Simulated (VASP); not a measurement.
```xyz
2
Lattice="0.0000 3.2400 3.2400 3.2400 0.0000 3.2400 3.2400 3.2400 0.0000" Properties=species:S:1:pos:R:3 pbc="T T T"
Cd     0.0000     0.0000     0.0000
Te     1.6200     1.6200     1.6200
```

The base run (VASP): PBE GGA, plane waves, VASP's PBE PAW potentials (set 64). Numerical set-up: 400 eV cut-off, 6×6×6 Γ-centred mesh, Gaussian smearing of 0.050 eV, potentials Cd Te.

One setting is varied; ΔE counts from the most expensive setting. The base run took about 8 core-seconds. The timings are rough (shared machines, no repeats); factors under 2 mean little.

The pressure holds a Pulay error that dies out at high cut-offs, but not evenly: at 300 eV it lies nearer the converged value than at 400 eV, by chance.

```
setting      cost over the base run  electronic steps  ΔE (meV/atom)  pressure (GPa)
-----------  ----------------------  ----------------  -------------  --------------
ENCUT = 250    within a factor of 2                13           10.8           -1.09
ENCUT = 300    within a factor of 2                12            1.0            2.72
base run                  reference                13            0.9            2.43
ENCUT = 450    within a factor of 2                13            0.2            2.64
ENCUT = 500    within a factor of 2                13            0.0            2.74
ENCUT = 700              (withheld)                13            0.0      (withheld)
ENCUT = 750           about 3 times                13            0.0            2.74
```

Question: Some entries are withheld; supply them.

Answer: 
- ENCUT = 700, cost over the base run: about 2 times
- ENCUT = 700, pressure (GPa): 2.73

Left out are runs that failed, have no time on record or changed the cell.

The compound is CdTe in the zinc blende structure. The cell was not relaxed at this level.
